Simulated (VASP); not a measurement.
Energy against volume of TlBr (CsCl type). Method: AM05 GGA, VASP's PBE PAW potentials (set 64) (plane waves; VASP 6.6.1). Run with 520 eV cut-off, 7×7×7 Γ-centred mesh, Gaussian smearing of 0.050 eV, potentials Tl_d Br.

```json
[
 {"V (Å³/atom)": "30.347", "E (eV/atom)": "-2.75818"},
 {"V (Å³/atom)": "31.285", "E (eV/atom)": "-2.76022"},
 {"V (Å³/atom)": "32.224", "E (eV/atom)": "-2.75846"},
 {"V (Å³/atom)": "33.162", "E (eV/atom)": "-2.75355"}
]
```

Task: Fit these four points and predict the energy of the run at 29.408 Å³/atom.

Result: A cubic in V^(−2/3), the third-order Birch-Murnaghan form, passes through the four points with V0 = 31.29 Å³/atom and B0 = 22 GPa, and gives -2.7516 eV/atom there. The run gave -2.7516 eV/atom, +0.0 meV/atom from the fit; all five points give B0 = 22 GPa.

The compound is TlBr in the CsCl type structure. It was relaxed first.
